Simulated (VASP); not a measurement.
Output of a VASP run:

File OSZICAR:
```
       N       E                     dE             d eps       ncg     rms          rms(c)
DAV:   1     0.161605881492E+03    0.16161E+03   -0.10217E+04  1840   0.871E+02
DAV:   2    -0.137933465575E+02   -0.17540E+03   -0.16924E+03  2684   0.205E+02
DAV:   3    -0.260976220955E+02   -0.12304E+02   -0.12273E+02  2204   0.654E+01
DAV:   4    -0.262992070630E+02   -0.20158E+00   -0.20127E+00  2236   0.979E+00
DAV:   5    -0.263045082327E+02   -0.53012E-02   -0.52991E-02  2160   0.153E+00    0.103E+01
DAV:   6    -0.258983570663E+02    0.40615E+00   -0.77186E-01  2180   0.475E+00    0.516E+00
DAV:   7    -0.258326656651E+02    0.65691E-01   -0.46101E-01  2168   0.356E+00    0.191E+00
DAV:   8    -0.258312295405E+02    0.14361E-02   -0.25687E-02  2188   0.111E+00    0.823E-01
DAV:   9    -0.258307641947E+02    0.46535E-03   -0.26087E-03  2188   0.318E-01    0.270E-01
DAV:  10    -0.258306887651E+02    0.75430E-04   -0.84876E-04  2168   0.174E-01    0.296E-02
DAV:  11    -0.258306910675E+02   -0.23024E-05   -0.48971E-05  2196   0.387E-02    0.230E-02
DAV:  12    -0.258306976940E+02   -0.66265E-05   -0.92887E-06  2188   0.173E-02    0.112E-02
DAV:  13    -0.258306976786E+02    0.15403E-07   -0.26304E-06  1588   0.974E-03
   1 F= -.25830698E+02 E0= -.25830698E+02  d E =-.380952E-50
```

**OUTCAR**
```
------------------------ aborting loop because EDIFF is reached ----------------------------------------
  FORCE on cell =-STRESS in cart. coord.  units (eV):
  Direction    XX          YY          ZZ          XY          YZ          ZX
  --------------------------------------------------------------------------------------
  Total       -2.4854933     -2.5639909     -3.4505257     -0.0000000      0.0000000      0.0000000
  in kB      -27.8889000    -28.7696966    -38.7172102     -0.0000000      0.0000000      0.0000000
  external PRESSURE =     -31.7919356 kB  Pullay stress =       0.0000000 kB
  volume of cell :      142.79
      direct lattice vectors                 reciprocal lattice vectors
    -2.685969000  5.032761000  2.640733000     0.000000000  0.099349045  0.189341368
     2.685969000 -5.032761000  2.640733000     0.186152558  0.000000000  0.189341368
     2.685969000  5.032761000 -2.640733000     0.186152558  0.099349045  0.000000000
 POSITION                                       TOTAL-FORCE (eV/Angst)
 -----------------------------------------------------------------------------------
      0.00000      0.00000      1.32037        -0.000000     -0.000000      0.000000
      0.00000      0.00000      3.96110        -0.000000     -0.000000     -0.000000
      1.58440      6.14057     -0.00000         0.342095     -0.342753     -0.000000
      1.10157     -1.10781      2.64073        -0.342095      0.342753     -0.000000
      1.58440      3.92495      2.64073         0.342095      0.342753     -0.000000
      1.10157      1.10781      0.00000        -0.342095     -0.342753     -0.000000
 -----------------------------------------------------------------------------------
    total drift:                               -0.000000      0.000000     -0.000000
  FREE ENERGIE OF THE ION-ELECTRON SYSTEM (eV)
  ---------------------------------------------------
  free  energy   TOTEN  =       -25.8306976786 eV

  energy  without entropy=      -25.8306976786  energy(sigma->0) =      -25.83069768
```
(Selected blocks of OUTCAR.)

**POSCAR**
```
BeCl2
1
   -2.6859690000     5.0327610000     2.6407330000
    2.6859690000    -5.0327610000     2.6407330000
    2.6859690000     5.0327610000    -2.6407330000
Be Cl
2 4
Direct
  0.2500000000   0.2500000000   0.0000000000
  0.7500000000   0.7500000000   0.0000000000
  0.6100600000   0.2949400000   0.9050000000
  0.3899400000   0.7050600000   0.0950000000
  0.8899400000   0.7949400000   0.6848800000
  0.1100600000   0.2050600000   0.3151200000
```

### Question
Reconstruct the remaining input files.

### Answer
One answer among several that fit: the input of the run itself, LDA (Ceperley-Alder, Perdew-Zunger), plane waves, VASP's LDA PAW potentials (set 64).

File KPOINTS:
```
Regular mesh
0
G
  6 6 6
0 0 0
```

**INCAR**
```
! general
SYSTEM = BeCl2
PREC   = Accurate
ENCUT  = 300   ! plane-wave cut-off (eV)
LREAL  = .False.   ! projection in real space or not
LASPH  = .True.

! electronic loop
EDIFF  = 1E-6   ! SCF stop (eV)
NELM   = 100   ! most electronic steps
ALGO   = Normal

! smearing
ISMEAR = 0
SIGMA  = 0.01   ! width (eV)

! ions
ISIF   = 2

! output
LWAVE  = .False.
LCHARG = .False.
```

POTCAR, in this order: Be Cl (LDA.64 set). Program: vasp_std.

At this cut-off the stress carries a Pulay error, which pulls relaxed volumes low.

The structure comes from a computed database's BeCl2 entry (Ibam), a phase known from measurement. The cell was not relaxed at this level.
